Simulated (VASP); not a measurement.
All values below come from PBEsol GGA, VASP's PBE PAW potentials (set 64) (plane waves; VASP).

VASP input:

### KPOINTS
```
Automatic mesh
0
Gamma
4 4 5
0 0 0
```

INCAR:
```
! general
SYSTEM =Y5Si3
PREC   =Accurate
ENCUT  =400
LREAL  =Auto
LASPH  =.TRUE.

! electronic loop
EDIFF  =1E-6
NELM   =100
ALGO   =Normal
LMAXMIX=4

! smearing
ISMEAR =1
SIGMA  =0.1

! functional
GGA    =PS

! ions
IBRION =2
NSW    =60
ISIF   =3
EDIFFG =-0.02

! output
LWAVE  =.FALSE.
LCHARG =.FALSE.
```

POSCAR:
```
Y5Si3
1.0
  8.3725725597   0.0000000000   0.0000000000
 -4.1862862798   7.2508605805   0.0000000000
  0.0000000000   0.0000000000   6.2937341352
Y Si
10 6
direct
  0.0000000000   0.7564722481   0.7500000000
  1.0000000000   0.2435277519   0.2500000000
  0.2435277519   0.0000000000   0.2500000000
  0.7564722481   0.0000000000   0.7500000000
  0.2435277519   0.2435277519   0.7500000000
  0.7564722481   0.7564722481   0.2500000000
  0.3333330000   0.6666670000   0.5000000000
  0.6666670000   0.3333330000   0.5000000000
  0.6666670000   0.3333330000   0.0000000000
  0.3333330000   0.6666670000   0.0000000000
  0.3942646859   0.0000000000   0.7500000000
  0.6057353141   0.0000000000   0.2500000000
  0.3942646859   0.3942646859   0.2500000000
  0.6057353141   0.6057353141   0.7500000000
  1.0000000000   0.3942646859   0.7500000000
  0.0000000000   0.6057353141   0.2500000000
```

POTCAR, in this order: Y_sv Si (PBE.64 set). Program: vasp_std.

Task: What will the output report for the number of irreducible k-points (NKPTS), number of bands (NBANDS), largest plane-wave count, number of space-group operations, FFT grid (NGX, NGY, NGZ)?

Result: 
| Item | Result |
|---|---|
| number of irreducible k-points (NKPTS) | 12 |
| number of bands (NBANDS) | 80 |
| largest plane-wave count | 6980 |
| number of space-group operations | 24 |
| FFT grid (NGX, NGY, NGZ) | 56 × 56 × 42 |

The structure comes from a computed database's Y5Si3 entry (P6_3/mcm); how it stands against other phases isn't given here. This run relaxes it. Symmetry was kept, so distortions that lower it aren't found. The start is the result of an earlier pass.
